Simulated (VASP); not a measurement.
# Be3Pd (Pm-3m) in VASP: further runs

Be3Pd is run at these levels: r2SCAN; tasks: single point, relaxation of cell and atoms.

Program: VASP 6.6.1. These are calculated values, not measurements. Logs are shortened: lines on timing, memory, paths and dates and some standing lists are left out, and cuts for length are marked.

## 1. The cell of the first run

Symmetry: Pm-3m, No. 221, cubic system. Conventional cell: a = 3.403 Å, b = 3.403 Å, c = 3.403 Å, α = 90.00°, β = 90.00°, γ = 90.00°. Within 3.2 Å of Be (site symmetry 4/mmm) lie 8 Be at 2.41 Å and 4 Pd at 2.41 Å. Pd (site symmetry m-3m) has 12 Be at 2.41 Å within 3.2 Å.

## 2. Single point, r2SCAN

Input file POSCAR:

```
Be3Pd
1.0
    3.4034418165      0.0000000000      0.0000000000
    0.0000000000      3.4034418165      0.0000000000
    0.0000000000      0.0000000000      3.4034418165
Be Pd
3 1
Direct
    0.0000000000      0.5000000000      0.5000000000
    0.5000000000      0.0000000000      0.5000000000
    0.5000000000      0.5000000000      0.0000000000
    0.0000000000      0.0000000000      0.0000000000
```

Input file INCAR.step1:

```
PREC = Accurate
ENCUT = 520
ISMEAR = 0
SIGMA = 0.1
LREAL = False
LASPH = True
NELM = 100
NBANDS = 16
GGA = PE
ALGO = Normal
EDIFF = 1E-4
LWAVE = True
LCHARG = False
```

Input file INCAR.step2:

```
PREC = Accurate
ENCUT = 520
EDIFF = 1E-6
ISMEAR = 0
SIGMA = 0.1
LREAL = False
LASPH = True
NELM = 100
ALGO = Normal
ISIF = 2
LWAVE = False
LCHARG = False
METAGGA = R2SCAN
LMIXTAU = True
NBANDS = 16
ISTART = 1
```

Input file KPOINTS:

```
regular mesh
0
Gamma
  14 14 14
```

Potentials or basis: VASP PAW PBE potentials, release 64 (Be, Pd).

Launch:

```bash
cat potpaw_PBE.64/Be/POTCAR potpaw_PBE.64/Pd/POTCAR > POTCAR
cp INCAR.step1 INCAR
mpirun -np 1 vasp_std > vasp.out
cp INCAR.step2 INCAR
mpirun -np 1 vasp_std > vasp.out
```

OUTCAR:

```text
PREC = Accurate
   ENCUT = 520
   EDIFF = 1E-6
   ISMEAR = 0
   LREAL = False
   LASPH = True
   NELM = 100
   ISIF = 2
   METAGGA = R2SCAN
   ISTART = 1

 ion  position               nearest neighbor table
   1  0.000  0.500  0.500-   4 2.41   4 2.41   4 2.41   4 2.41
   2  0.500  0.000  0.500-   4 2.41   4 2.41   4 2.41   4 2.41
   3  0.500  0.500  0.000-   4 2.41   4 2.41   4 2.41   4 2.41
   4  0.000  0.000  0.000-   1 2.41   2 2.41   3 2.41   1 2.41   2 2.41   1 2.41   3 2.41   1 2.41
                             2 2.41   3 2.41   2 2.41   3 2.41

  LATTYP: Found a simple cubic cell.
 ALAT       =     3.4034418165

  Lattice vectors:

 A1 = (   3.4034418165,   0.0000000000,   0.0000000000)
 A2 = (   0.0000000000,   3.4034418165,   0.0000000000)
 A3 = (   0.0000000000,   0.0000000000,   3.4034418165)

Analysis of symmetry for initial positions (statically):
=====================================================================
 Subroutine PRICEL returns:
 Original cell was already a primitive cell.

 Routine SETGRP: Setting up the symmetry group for a
 simple cubic supercell.

 Subroutine GETGRP returns: Found 48 space group operations
 (whereof 48 operations were pure point group operations)
 out of a pool of 48 trial point group operations.

The static configuration has the point symmetry O_h .

Analysis of symmetry for dynamics (positions and initial velocities):
=====================================================================
 Subroutine PRICEL returns:
 Original cell was already a primitive cell.

 Routine SETGRP: Setting up the symmetry group for a
 simple cubic supercell.

 Subroutine GETGRP returns: Found 48 space group operations
 (whereof 48 operations were pure point group operations)
 out of a pool of 48 trial point group operations.

The dynamic configuration has the point symmetry O_h .

 Subroutine INISYM returns: Found 48 space group operations
 (whereof 48 operations are pure point group operations),
 and found     1 'primitive' translations

----------------------------------------------------------------------------------------

                                     Primitive cell

  volume of cell :      39.4235

  direct lattice vectors                    reciprocal lattice vectors
     3.403441816  0.000000000  0.000000000     0.293820213  0.000000000  0.000000000
     0.000000000  3.403441816  0.000000000     0.000000000  0.293820213  0.000000000
     0.000000000  0.000000000  3.403441816     0.000000000  0.000000000  0.293820213

  length of vectors
     3.403441816  3.403441816  3.403441816     0.293820213  0.293820213  0.293820213

  position of ions in fractional coordinates (direct lattice)
     0.000000000  0.500000000  0.500000000
     0.500000000  0.000000000  0.500000000
     0.500000000  0.500000000  0.000000000
     0.000000000  0.000000000  0.000000000

  ion indices of the primitive-cell ions
   primitive index   ion index
                 1           1
                 2           2
                 3           3
                 4           4

----------------------------------------------------------------------------------------

 KPOINTS: regular mesh

Automatic generation of k-mesh.
 Grid dimensions read from file:
 generate k-points for:   14   14   14

 Generating k-lattice:

  Cartesian coordinates                     Fractional coordinates (reciprocal lattice)
     0.020987158  0.000000000  0.000000000     0.071428571  0.000000000  0.000000000
     0.000000000  0.020987158  0.000000000     0.000000000  0.071428571  0.000000000
     0.000000000  0.000000000  0.020987158     0.000000000  0.000000000  0.071428571

  Length of vectors
     0.020987158  0.020987158  0.020987158

  Shift w.r.t. Gamma in fractional coordinates (k-lattice)
     0.000000000  0.000000000  0.000000000

 Subroutine IBZKPT returns following result:
 ===========================================

 Found    120 irreducible k-points:

 Following reciprocal coordinates:
            Coordinates               Weight
  0.000000  0.000000  0.000000      1.000000
  0.071429  0.000000  0.000000      6.000000
  0.142857  0.000000  0.000000      6.000000
  0.214286  0.000000  0.000000      6.000000
  0.285714  0.000000  0.000000      6.000000
  0.357143  0.000000  0.000000      6.000000
[... 16 lines left out ...]
  0.285714  0.214286  0.000000     24.000000
  0.357143  0.214286  0.000000     24.000000
 [... further k-points ...]
   k-points           NKPTS =    120   k-points in BZ     NKDIM =    120   number of bands    NBANDS=     16
   number of dos      NEDOS =    301   number of ions     NIONS =      4
   total plane-waves  NPLWV =  21952
   dimension x,y,z NGX =    28 NGY =   28 NGZ =   28
   dimension x,y,z NGXF=    56 NGYF=   56 NGZF=   56
   ions per type =               3   1
   NGX,Y,Z   is equivalent  to a cutoff of  13.68, 13.68, 13.68 a.u.
   NGXF,Y,Z  is equivalent  to a cutoff of  27.35, 27.35, 27.35 a.u.
 SYSTEM =  unknown system
   PREC   = accura    normal or accurate (medium, high low for compatibility)
   ISTART =      1    job   : 0-new  1-cont  2-samecut
   ICHARG =      0    charge: 1-file 2-atom 10-const
   ISPIN  =      1    spin polarized calculation?
   LNONCOLLINEAR =      F non collinear calculations
   LSORBIT =      F    spin-orbit coupling
   LASPH  =      T    aspherical Exc in radial PAW
   ENCUT  =  520.0 eV  38.22 Ry    6.18 a.u.   6.33  6.33  6.33*2*pi/ulx,y,z
   NELM   =    100;   NELMIN=  2; NELMDL=  0     # of ELM steps
   EDIFF  = 0.1E-05   stopping-criterion for ELM
   LREAL  =      F    real-space projection
   EDIFFG = 0.1E-04   stopping-criterion for IOM
   NSW    =      0    number of steps for IOM
   IBRION =     -1    ionic relax: 0-MD 1-quasi-New 2-CG
   NFREE  =      0    steps in history (QN), initial steepest desc. (CG)
   ISIF   =      2    stress and relaxation
   ISYM   =      2    0-nonsym 1-usesym 2-fastsym
   POTIM  = 0.5000    time-step for ionic-motion
   TEBEG  =    0.0;   TEEND  =   0.0 temperature during run
   PSTRESS=    0.0 pullay stress
   NELECT =      16.0000    total number of electrons
   NUPDOWN=      -1.0000    fix difference up-down
   EMIN   =  10.00;   EMAX   =-10.00  energy-range for DOS
   EFERMI =   0.00;   METHOD = LEGACY
   ISMEAR =     0;   SIGMA  =   0.10  broadening in eV -4-tet -1-fermi 0-gaus
   EFERMI_NEDOS =   21; number of points for ismear=-14 and -15
   IALGO  =     38    algorithm
   IMIX   =      4    mixing-type and parameters
     AMIX     =   0.40;   BMIX     =  1.00
     AMIX_MAG =   1.60;   BMIX_MAG =  1.00
  volume/ion in A,a.u.               =       9.86        66.51
  Fermi-wavevector in a.u.,A,eV,Ry     =   1.212076  2.290491 19.988701  1.469128
  Thomas-Fermi vector in A             =   2.347571
   LORBIT       =      0    0 simple, 1 ext, 2 COOP (PROOUT), +10 PAW based schemes
   METAGGA = R2SCAN    functional components
   LHFCALC =     F    Hartree Fock is set to
   AEXX    =    0.0000 exact exchange contribution
   IVDW    =     0    specifies the selected vdW correction
   LEPSILON=     F    determine dielectric tensor
   LRPA    =     F    only Hartree local field effects (RPA)
 non-spin polarized calculation
 Gauss-broadening in eV      SIGMA  =   0.10
  energy-cutoff  :      520.00
  volume of cell :       39.42
 maximum number of plane-waves:      1082
 NGX is ok and might be reduce to    28
   NGX = 13   NGY = 13   NGZ = 13

 number of electron      16.0000003 magnetization

 Free energy of the ion-electron system (eV)
  ---------------------------------------------------
  ext. energy  EPLUGINS =         0.00000000
  ---------------------------------------------------
  free energy    TOTEN  =       -37.12365411 eV

  energy without entropy =      -37.11919643  energy(sigma->0) =      -37.12142527

 E-fermi :   8.1697     XC(G=0): -12.4012

 val. band max:        8.1682779701   @ k =   0.4286   0.2857   0.2857
 cond. band min:       8.1857064996   @ k =   0.3571   0.3571   0.2143
 fundamental gap:      0.0174285295
 Fermi energy:         8.1697426589

 k-point     1 :       0.0000    0.0000    0.0000
  band No.  band energies     occupation
      1      -2.5718      2.00000
      2       2.6939      2.00000
      3       2.6939      2.00000
      4       4.4601      2.00000
      5       4.4601      2.00000
      6       4.4601      2.00000
[... 8 lines left out ...]
     15      16.6006      0.00000
     16      21.2944      0.00000

 k-point     2 :       0.0714    0.0000    0.0000
  band No.  band energies     occupation
      1      -2.5084      2.00000
      2       2.6919      2.00000
      3       2.6947      2.00000
      4       4.3527      2.00000
      5       4.3527      2.00000
      6       4.4642      2.00000
[... 8 lines left out ...]
     15      16.5842      0.00000
     16      20.9349      0.00000

 k-point     3 :       0.1429    0.0000    0.0000
  band No.  band energies     occupation
      1      -2.3200      2.00000
      2       2.6726      2.00000
      3       2.6863      2.00000
      4       4.0956      2.00000
      5       4.0956      2.00000
      6       4.4757      2.00000
[... 8 lines left out ...]
     15      16.7893      0.00000
     16      20.3167      0.00000

 k-point     4 :       0.2143    0.0000    0.0000
  band No.  band energies     occupation
      1      -2.0115      2.00000
      2       2.5507      2.00000
      3       2.6782      2.00000
      4       3.7950      2.00000
      5       3.7950      2.00000
      6       4.4923      2.00000
[... 8 lines left out ...]
     15      17.8675      0.00000
     16      20.0210      0.00000
[... 324 lines left out ...]
 k-point    22 :       0.2143    0.2143    0.0000
  band No.  band energies     occupation
      1      -1.4681      2.00000
      2       2.4237      2.00000
      3       2.8119      2.00000
      4       3.2339      2.00000
      5       3.7604      2.00000
      6       4.0652      2.00000
[... 8 lines left out ...]
     15      17.6540      0.00000
     16      18.5912      0.00000

 k-point    23 :       0.2857    0.2143    0.0000
  band No.  band energies     occupation
      1      -1.0669      2.00000
      2       2.1310      2.00000
      3       2.8395      2.00000
      4       3.1860      2.00000
      5       3.5992      2.00000
      6       4.0253      2.00000
[... 8 lines left out ...]
     15      17.9528      0.00000
     16      19.6296      0.00000

 k-point    24 :       0.3571    0.2143    0.0000
  band No.  band energies     occupation
      1      -0.5788      2.00000
      2       1.6868      2.00000
      3       2.8319      2.00000
      4       3.2343      2.00000
      5       3.4232      2.00000
      6       4.0448      2.00000
[... 8 lines left out ...]
     15      18.0848      0.00000
     16      19.9915      0.00000

 [... further k-points ...]

------------------------ aborting loop because EDIFF is reached ----------------------------------------

  FORCE on cell =-STRESS in cart. coord.  units (eV):
  Direction    XX          YY          ZZ          XY          YZ          ZX
  --------------------------------------------------------------------------------------
  -------------------------------------------------------------------------------------
  Total        0.0920078      0.0920078      0.0920078      0.0000000      0.0000000     -0.0000000
  in kB        3.7392144      3.7392144      3.7392144      0.0000000      0.0000000     -0.0000000
  external PRESSURE =       3.7392144 kB  Pullay stress =       0.0000000 kB

 VOLUME and BASIS-vectors are now :
 -----------------------------------------------------------------------------
  energy-cutoff  :      520.00
  volume of cell :       39.42
      direct lattice vectors                 reciprocal lattice vectors
     3.403441816  0.000000000  0.000000000     0.293820213  0.000000000  0.000000000
     0.000000000  3.403441816  0.000000000     0.000000000  0.293820213  0.000000000
     0.000000000  0.000000000  3.403441816     0.000000000  0.000000000  0.293820213

 POSITION                                       TOTAL-FORCE (eV/Angst)
 -----------------------------------------------------------------------------------
      0.00000      1.70172      1.70172         0.000000      0.000000      0.000000
      1.70172      0.00000      1.70172         0.000000      0.000000      0.000000
      1.70172      1.70172      0.00000         0.000000      0.000000      0.000000
      0.00000      0.00000      0.00000         0.000000      0.000000      0.000000
 -----------------------------------------------------------------------------------
    total drift:                               -0.000000     -0.000000     -0.000000

  FREE ENERGIE OF THE ION-ELECTRON SYSTEM (eV)
  ---------------------------------------------------
  free  energy   TOTEN  =       -37.1236541142 eV

  energy  without entropy=      -37.1191964298  energy(sigma->0) =      -37.12142527
```

Wall time 2.4 min (1 thread of AMD EPYC 9R45 (Zen 5), shared host); peak memory 0.19 GiB.

Results:

```
Free energy            : -37.1237 eV
Pressure               : 0.4 GPa
Band gap on the k mesh : zero (bands 8 and 9 overlap by 6.32 eV)
```

Caveat: the PAW data sets were made with another functional, which shifts forces and pressure a little.

## 3. Relaxation of cell and atoms, r2SCAN

This run uses another cell than the first one, of 9.83 Å³/atom.

Input file POSCAR:

```
Be3Pd
1.0
    3.3999318034      0.0000000000      0.0000000000
    0.0000000000      3.3999318034      0.0000000000
    0.0000000000      0.0000000000      3.3999318034
Be Pd
3 1
Direct
    0.0000000000      0.5000000000      0.5000000000
    0.5000000000      0.0000000000      0.5000000000
    0.5000000000      0.5000000000      0.0000000000
    0.0000000000      0.0000000000      0.0000000000
```

Input file INCAR.step1:

```
ALGO = Normal ; EDIFF = 1E-4
ENCUT = 600 ; GGA = PE
ISMEAR = 0 ; LASPH = True
LCHARG = False ; LREAL = False
LWAVE = True ; NELM = 60
PREC = Accurate ; SIGMA = 0.1
```

Input file INCAR.step2:

```
ALGO = Normal ; EDIFF = 1E-6
EDIFFG = -0.01 ; ENCUT = 600
IBRION = 2 ; ISIF = 3
ISMEAR = 0 ; ISTART = 1
LASPH = True ; LCHARG = False
LMIXTAU = True ; LREAL = False
LWAVE = False ; METAGGA = R2SCAN
NELM = 60 ; NSW = 100
PREC = Accurate ; SIGMA = 0.1
```

Input file KPOINTS:

```
k-points
0
Gamma
  14 14 14
```

Potentials or basis: VASP PAW PBE potentials, release 64 (Be, Pd).

Launch:

```bash
cat potpaw_PBE.64/Be/POTCAR potpaw_PBE.64/Pd/POTCAR > POTCAR
cp INCAR.step1 INCAR
mpirun -np 1 vasp_std > vasp.out
cp INCAR.step2 INCAR
mpirun -np 1 vasp_std > vasp.out
```

OUTCAR:

```text
EDIFF = 1E-6
   EDIFFG = -0.01
   ENCUT = 600
   IBRION = 2
   ISIF = 3
   ISMEAR = 0
   ISTART = 1
   LASPH = True
   LREAL = False
   METAGGA = R2SCAN
   NELM = 60
   NSW = 100
   PREC = Accurate

 ion  position               nearest neighbor table
   1  0.000  0.500  0.500-   4 2.40   4 2.40   4 2.40   4 2.40
   2  0.500  0.000  0.500-   4 2.40   4 2.40   4 2.40   4 2.40
   3  0.500  0.500  0.000-   4 2.40   4 2.40   4 2.40   4 2.40
   4  0.000  0.000  0.000-   1 2.40   2 2.40   3 2.40   1 2.40   2 2.40   1 2.40   3 2.40   1 2.40
                             2 2.40   3 2.40   2 2.40   3 2.40

  LATTYP: Found a simple cubic cell.
 ALAT       =     3.3999318034

  Lattice vectors:

 A1 = (   3.3999318034,   0.0000000000,   0.0000000000)
 A2 = (   0.0000000000,   3.3999318034,   0.0000000000)
 A3 = (   0.0000000000,   0.0000000000,   3.3999318034)
[... 278 lines left out ...]
      3       2.6812      2.00000
      4       4.4416      2.00000
      5       4.4416      2.00000
      6       4.4416      2.00000
      7       7.2901      2.00000
      8       7.2901      2.00000
      9       7.2901      2.00000
     10      13.6634      0.00000
     11      16.2366      0.00000
     12      16.2366      0.00000
[... 331 lines left out ...]
 k-point    24 :       0.3571    0.2143    0.0000
  band No.  band energies     occupation
      1      -0.5917      2.00000
      2       1.6738      2.00000
      3       2.8185      2.00000
      4       3.2191      2.00000
      5       3.4083      2.00000
      6       4.0278      2.00000
      7       5.6732      2.00000
      8       7.9835      1.97672
      9      11.0014      0.00000
     10      11.2455      0.00000
     11      14.7539      0.00000
     12      15.8080      0.00000

 [... further k-points ...]

------------------------ aborting loop because EDIFF is reached ----------------------------------------

  FORCE on cell =-STRESS in cart. coord.  units (eV):
  Direction    XX          YY          ZZ          XY          YZ          ZX
  --------------------------------------------------------------------------------------
  -------------------------------------------------------------------------------------
  Total        0.0087915      0.0087915      0.0087915      0.0000000     -0.0000000      0.0000000
  in kB        0.3564885      0.3564885      0.3564885      0.0000000     -0.0000000      0.0000000
  external PRESSURE =       0.3564885 kB  Pullay stress =       0.0000000 kB
[... 19 lines left out ...]
  FREE ENERGIE OF THE ION-ELECTRON SYSTEM (eV)
  ---------------------------------------------------
  free  energy   TOTEN  =       -37.1230733169 eV

  energy  without entropy=      -37.1186084916  energy(sigma->0) =      -37.12084090

 reached required accuracy - stopping structural energy minimisation
```

OUTCAR.step1:

```text
EDIFF = 1E-4
   ENCUT = 600
   GGA = PE
   ISMEAR = 0
[... 590 lines left out ...]
      0.00000      1.69997      1.69997         0.000000      0.000000      0.000000
      1.69997      0.00000      1.69997         0.000000      0.000000      0.000000
      1.69997      1.69997      0.00000         0.000000      0.000000      0.000000
      0.00000      0.00000      0.00000         0.000000      0.000000      0.000000
 -----------------------------------------------------------------------------------
    total drift:                               -0.000000     -0.000000     -0.000000

  FREE ENERGIE OF THE ION-ELECTRON SYSTEM (eV)
  ---------------------------------------------------
  free  energy   TOTEN  =       -17.6388760408 eV

  energy  without entropy=      -17.6336644983  energy(sigma->0) =      -17.63627027
```

Run time: 4.2 min. Hardware: 1 thread of AMD EPYC 9R45 (Zen 5), shared host; peak memory 0.2 GiB.

Results:

```yaml
Free_energy: -37.1231 eV
Relaxed_volume: 9.88 Å³/atom
Relaxed_cell: a = 3.406 Å, b = 3.406 Å, c = 3.406 Å, α = 90.00°, β = 90.00°, γ = 90.00°
Space_group_after_relaxing_to_0.1_Å: Pm-3m (No. 221)
Energy_gained_by_relaxing: 0.1 meV/atom
Ionic_steps: 3
Pressure_after_relaxing: 0.0 GPa
Band_gap_on_the_k_mesh: zero (bands 8 and 9 overlap by 6.31 eV)
```

Step by step:
| step | energy change (eV) | largest force (eV/Å) | pressure (GPa) | volume (Å³) |
| --- | --- | --- | --- | --- |
| 1 | 0.0000 | 0.0000 | 0.88 | 39.30 |
| 2 | -0.0005 | 0.0000 | -0.37 | 39.61 |
| 3 | -0.0006 | 0.0000 | 0.04 | 39.51 |

Final structure:
```
CELL_PARAMETERS angstrom
3.40599 0.00000 0.00000
0.00000 3.40599 0.00000
0.00000 0.00000 3.40599
ATOMIC_POSITIONS crystal
Be 0.00000 0.50000 0.50000
Be 0.50000 0.00000 0.50000
Be 0.50000 0.50000 0.00000
Pd 0.00000 0.00000 0.00000
```

Caveat: the PAW data sets were made with another functional, which shifts forces and pressure a little.
